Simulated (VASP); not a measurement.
Output of a VASP run:

### OUTCAR
```
 ion  position               nearest neighbor table
   1  0.500  0.500  0.500-   5 3.28   5 3.28   3 3.28   3 3.28   4 3.28   6 3.28   4 3.28   5 3.28
                             6 3.28   3 3.28   4 3.28   6 3.28   2 3.43   2 3.43   2 3.43   2 3.43
   2  0.750  0.750  0.750-   5 3.28   5 3.28   6 3.28   4 3.28   5 3.28   6 3.28   3 3.28   3 3.28
                             6 3.28   3 3.28   4 3.28   4 3.28   1 3.43   1 3.43   1 3.43   1 3.43
   3  0.125  0.125  0.625-   5 2.80   4 2.80   5 2.80   6 2.80   4 2.80   6 2.80   1 3.28   2 3.28
                             1 3.28   2 3.28   1 3.28   2 3.28
   4  0.125  0.625  0.125-   5 2.80   3 2.80   3 2.80   5 2.80   6 2.80   6 2.80   2 3.28   1 3.28
                             2 3.28   2 3.28   1 3.28   1 3.28
   5  0.125  0.125  0.125-   3 2.80   4 2.80   6 2.80   3 2.80   4 2.80   6 2.80   1 3.28   2 3.28
                             1 3.28   2 3.28   1 3.28   2 3.28
   6  0.625  0.125  0.125-   5 2.80   3 2.80   4 2.80   3 2.80   4 2.80   5 2.80   2 3.28   1 3.28
                             1 3.28   2 3.28   2 3.28   1 3.28
  LATTYP: Found a face centered cubic cell.
 ALAT       =     7.9148100000
 Subroutine PRICEL returns:
 Original cell was already a primitive cell.
 Subroutine GETGRP returns: Found 48 space group operations
The static configuration has the point symmetry T_d .
 The point group associated with its full space group is O_h .
The dynamic configuration has the point symmetry T_d .
The overall configuration has the point symmetry T_d .
 Subroutine INISYM returns: Found 48 space group operations
 Subroutine IBZKPT returns following result:
 Found     10 irreducible k-points:

 Following reciprocal coordinates:
            Coordinates               Weight
  0.000000  0.000000  0.000000      1.000000
  0.200000  0.000000  0.000000      8.000000
  0.400000  0.000000  0.000000      8.000000
  0.200000  0.200000  0.000000      6.000000
  0.400000  0.200000  0.000000     24.000000
 -0.400000  0.200000  0.000000     24.000000
 -0.200000  0.200000  0.000000     12.000000
  0.400000  0.400000  0.000000      6.000000
 -0.400000  0.400000  0.000000     12.000000
 -0.400000  0.400000  0.200000     24.000000
   k-points           NKPTS =     10   k-points in BZ     NKDIM =     10   number of bands    NBANDS=     50
   number of dos      NEDOS =    301   number of ions     NIONS =      6
   total plane-waves  NPLWV =  32768
   dimension x,y,z NGX =    32 NGY =   32 NGZ =   32
   dimension x,y,z NGXF=    64 NGYF=   64 NGZF=   64
   ions per type =               2   4
   PREC   = accura    normal or accurate (medium, high low for compatibility)
   ISTART =      0    job   : 0-new  1-cont  2-samecut
   ICHARG =      2    charge: 1-file 2-atom 10-const
   ISPIN  =      2    spin polarized calculation?
   LNONCOLLINEAR =      F non collinear calculations
   LSORBIT =      F    spin-orbit coupling
   INIWAV =      1    electr: 0-lowe 1-rand  2-diag
   ENCUT  =  300.0 eV  22.05 Ry    4.70 a.u.   7.90  7.90  7.90*2*pi/ulx,y,z
   NELM   =    100;   NELMIN=  2; NELMDL= -5     # of ELM steps
   EDIFF  = 0.1E-05   stopping-criterion for ELM
   LREAL  =      F    real-space projection
   NLSPLINE    = F    spline interpolate recip. space projectors
   LMAXMIX     =    4 max onsite mixed and CHGCAR
   VOSKOWN=      0    Vosko Wilk Nusair interpolation
   EDIFFG = 0.1E-04   stopping-criterion for IOM
   NSW    =      0    number of steps for IOM
   NBLOCK =      1;   KBLOCK =      1    inner block; outer block
   IBRION =     -1    ionic relax: 0-MD 1-quasi-New 2-CG
   NFREE  =      0    steps in history (QN), initial steepest desc. (CG)
   ISIF   =      2    stress and relaxation
   ISYM   =      2    0-nonsym 1-usesym 2-fastsym
   TEIN   =    0.0    initial temperature
   TEBEG  =    0.0;   TEEND  =   0.0 temperature during run
   SMASS  =  -3.00    Nose mass-parameter (am)
   PSTRESS=    0.0 pullay stress
   NELECT =      80.0000    total number of electrons
   EFERMI =   0.00;   METHOD = LEGACY
   ISMEAR =    -1;   SIGMA  =   0.14  broadening in eV -4-tet -1-fermi 0-gaus
   IALGO  =     38    algorithm
   LDIAG  =      T    sub-space diagonalisation (order eigenvalues)
   IMIX   =      4    mixing-type and parameters
     AMIX     =   0.40;   BMIX     =  1.00
     AMIX_MAG =   1.60;   BMIX_MAG =  1.00
     AMIN     =   0.10
   GGA     = CA    functional components
   VOSKOWN =     0    Vosko Wilk Nusair interpolation
...
```

**OSZICAR**
```
       N       E                     dE             d eps       ncg     rms          rms(c)
DAV:   1     0.647380190786E+03    0.64738E+03   -0.35476E+04  2312   0.112E+03
DAV:   2    -0.825193674911E+01   -0.65563E+03   -0.62780E+03  2304   0.383E+02
DAV:   3    -0.406755431795E+02   -0.32424E+02   -0.31015E+02  2642   0.810E+01
DAV:   4    -0.418975450534E+02   -0.12220E+01   -0.12143E+01  2586   0.115E+01
DAV:   5    -0.419324557038E+02   -0.34911E-01   -0.34904E-01  2472   0.171E+00    0.187E+01
DAV:   6    -0.407224999858E+02    0.12100E+01   -0.20576E+01  2224   0.235E+01    0.770E+00
DAV:   7    -0.397571970751E+02    0.96530E+00   -0.35723E+00  2224   0.103E+01    0.522E+00
DAV:   8    -0.397201863596E+02    0.37011E-01   -0.37241E-01  2630   0.229E+00    0.157E+00
DAV:   9    -0.396993527874E+02    0.20834E-01   -0.91120E-02  2234   0.149E+00    0.447E-01
DAV:  10    -0.396993126719E+02    0.40115E-04   -0.30789E-03  2168   0.200E-01    0.243E-01
DAV:  11    -0.396990383189E+02    0.27435E-03   -0.31693E-04  2412   0.922E-02    0.684E-02
DAV:  12    -0.396990366207E+02    0.16982E-05   -0.41769E-05  2338   0.332E-02    0.336E-02
DAV:  13    -0.396990363932E+02    0.22744E-06   -0.23258E-06  1642   0.598E-03
   1 F= -.39699036E+02 E0= -.39477398E+02  d E =-.443277E+00  mag=     0.0005
```

File OUTCAR:
```
------------------------ aborting loop because EDIFF is reached ----------------------------------------
  FORCE on cell =-STRESS in cart. coord.  units (eV):
  Direction    XX          YY          ZZ          XY          YZ          ZX
  --------------------------------------------------------------------------------------
  Total       -5.3280706     -5.3280706     -5.3280706     -0.0000000     -0.0000000     -0.0000000
  in kB      -68.8682523    -68.8682523    -68.8682523     -0.0000000     -0.0000000     -0.0000000
  external PRESSURE =     -68.8682523 kB  Pullay stress =       0.0000000 kB
  volume of cell :      123.95
      direct lattice vectors                 reciprocal lattice vectors
     0.000000000  3.957405000  3.957405000    -0.126345421  0.126345421  0.126345421
     3.957405000  0.000000000  3.957405000     0.126345421 -0.126345421  0.126345421
     3.957405000  3.957405000  0.000000000     0.126345421  0.126345421 -0.126345421
 POSITION                                       TOTAL-FORCE (eV/Angst)
 -----------------------------------------------------------------------------------
      3.95741      3.95741      3.95741        -0.000000     -0.000000     -0.000000
      5.93611      5.93611      5.93611         0.000000      0.000000      0.000000
      2.96805      2.96805      0.98935        -0.000000      0.000000      0.000000
      2.96805      0.98935      2.96805        -0.000000      0.000000      0.000000
      0.98935      0.98935      0.98935        -0.000000      0.000000      0.000000
      0.98935      2.96805      2.96805        -0.000000      0.000000      0.000000
 -----------------------------------------------------------------------------------
    total drift:                                0.000000      0.000000      0.000000
  FREE ENERGIE OF THE ION-ELECTRON SYSTEM (eV)
  ---------------------------------------------------
  free  energy   TOTEN  =       -39.6990363932 eV

  energy  without entropy=      -39.2557592411  energy(sigma->0) =      -39.47739782

 total charge

# of ion       s       p       d       tot
------------------------------------------
    1        2.044   5.537   0.561   8.142
    2        2.044   5.537   0.561   8.142
    3        0.417   6.142   7.157  13.715
    4        0.417   6.142   7.157  13.715
    5        0.417   6.142   7.157  13.715
    6        0.417   6.142   7.157  13.715
--------------------------------------------------
tot          5.755  35.640  29.748  71.144

 magnetization (x)

# of ion       s       p       d       tot
------------------------------------------
    1       -0.000  -0.000  -0.000  -0.000
    2       -0.000  -0.000  -0.000  -0.000
    3       -0.000  -0.000   0.000   0.000
    4       -0.000  -0.000   0.000   0.000
    5       -0.000  -0.000   0.000   0.000
    6       -0.000  -0.000   0.000   0.000
--------------------------------------------------
tot         -0.000  -0.000   0.000   0.000
```
(Selected blocks of OUTCAR.)

### POSCAR
```
BaRh2
1
    0.0000000000     3.9574050000     3.9574050000
    3.9574050000     0.0000000000     3.9574050000
    3.9574050000     3.9574050000     0.0000000000
Ba Rh
2 4
Direct
  0.5000000000   0.5000000000   0.5000000000
  0.7500000000   0.7500000000   0.7500000000
  0.1250000000   0.1250000000   0.6250000000
  0.1250000000   0.6250000000   0.1250000000
  0.1250000000   0.1250000000   0.1250000000
  0.6250000000   0.1250000000   0.1250000000
```

Q: Write an INCAR and KPOINTS that could have produced this output.

A: This is not unique; one that fits is the input of the run itself, LDA (Ceperley-Alder, Perdew-Zunger), plane waves, VASP's LDA PAW potentials (set 64).

**KPOINTS**
```
kpoints
0
gamma
5 5 5
```

INCAR:
```
NELM  =  100   ! most electronic steps
LCHARG  =  .FALSE.
ISIF  =  2   ! forces and stress, cell fixed
ALGO  =  Normal
EDIFF  =  1E-6   ! SCF stop (eV)
LORBIT  =  11   ! lm-projected
LWAVE  =  .FALSE.
LREAL  =  .FALSE.
SIGMA  =  0.136   ! width (eV)
LMAXMIX  =  4
PREC  =  Accurate
SYSTEM  =  BaRh2
ISPIN  =  2
LASPH  =  .TRUE.
ISMEAR  =  -1   ! Fermi-Dirac
ENCUT  =  300
```

POTCAR, in this order: Ba_sv Rh_pv (LDA.64 set). Program: vasp_std. The INCAR's line for the spin-polarised start is left out here.

At this cut-off the stress carries a Pulay error, which pulls relaxed volumes low. The run has a spin-polarised start.

The structure comes from a computed database's BaRh2 entry; how it stands against other phases isn't given here. The cell was not relaxed at this level. The run is one of a series of settings (GGA removed, POTCAR Ba_sv Rh_pv (LDA.64 set) against the base run), some of them coarse on purpose.
